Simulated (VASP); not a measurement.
Data:

```cif
data_Cu4I4
_chemical_formula_sum 'Cu4 I4'
_space_group_name_H-M_alt 'F-43m'
_space_group_IT_number 216
_space_group_name_Hall 'F -4 2 3'
_cell_length_a 5.93702
_cell_length_b 5.93702
_cell_length_c 5.93702
_cell_angle_alpha 90.000
_cell_angle_beta 90.000
_cell_angle_gamma 90.000
loop_
_atom_site_label
_atom_site_type_symbol
_atom_site_symmetry_multiplicity
_atom_site_Wyckoff_symbol
_atom_site_fract_x
_atom_site_fract_y
_atom_site_fract_z
_atom_site_occupancy
Cu1 Cu 4 a 0.00000 0.00000 0.00000 1
I1 I 4 d 0.75000 0.75000 0.75000 1
```
(The calculation used a cell of 2 atoms; values per cell refer to that cell.)

Method: PBEsol GGA, VASP's PBE PAW potentials (set 64) (plane waves; VASP). Settings: 480 eV cut-off, 8×8×8 Γ-centred mesh, Gaussian smearing of 0.050 eV, potentials Cu I.

Each relaxation starts from this cell; other phases were not tried.

Q: The cell is relaxed at 1 GPa. What happens?

A: The volume per atom goes from 26.16 to 25.72 Å³ (-1.7 %), and the cell becomes a = 5.903 Å, b = 5.903 Å, c = 5.903 Å, α = 90.00°, β = 90.00°, γ = 90.00°, space group F-43m. The gap on the mesh goes from 1.20 to 1.25 eV.

Q: The cell is relaxed at 15 GPa. What happens?

A: The volume per atom goes from 26.16 to 21.73 Å³ (-16.9 %), and the cell becomes a = b = c = 5.5810 Å, α = β = γ = 90.00°, space group F-43m. The gap on the mesh goes from 1.20 to 1.81 eV.

Failed runs are left out, and for metals the shear rows, which the mesh's noise covers.

The compound is CuI in the zinc blende structure.
